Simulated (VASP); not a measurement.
Here is the system:

```
CELL_PARAMETERS angstrom
      3.50357     0.00000     0.00000
      0.00000     3.50357     0.00000
      0.00000     0.00000     3.50357
ATOMIC_POSITIONS crystal
  Si 0.05708 0.00000 0.00000
  Ni 0.00000 0.50000 0.50000
  Ni 0.50000 0.00000 0.50000
  Ni 0.50000 0.50000 0.00000
```

Method: PBE GGA, VASP's PBE PAW potentials (set 64) (plane waves; VASP). Numerical set-up: 480 eV cut-off, 8×8×8 Γ-centred mesh, first-order Methfessel-Paxton smearing of 0.10 eV, potentials Si Ni.

**Question.** Estimate the energy per atom (σ→0), pressure, largest force, band gap (on the k-mesh) with the smallest direct gap where there is one.

**Answer.** 
The band gap (on the k-mesh) comes out as none (metal, semimetal or under 0.01 eV) and the energy per atom (σ→0) comes out as -5.892 eV/atom. The pressure is 2.54 GPa. The largest force is 1.135 eV/Å.

The compound is Ni3Si in the L1_2 structure. This cell was strained or had an atom moved on purpose. The run is not spin-polarised, so no magnetic state was tried.
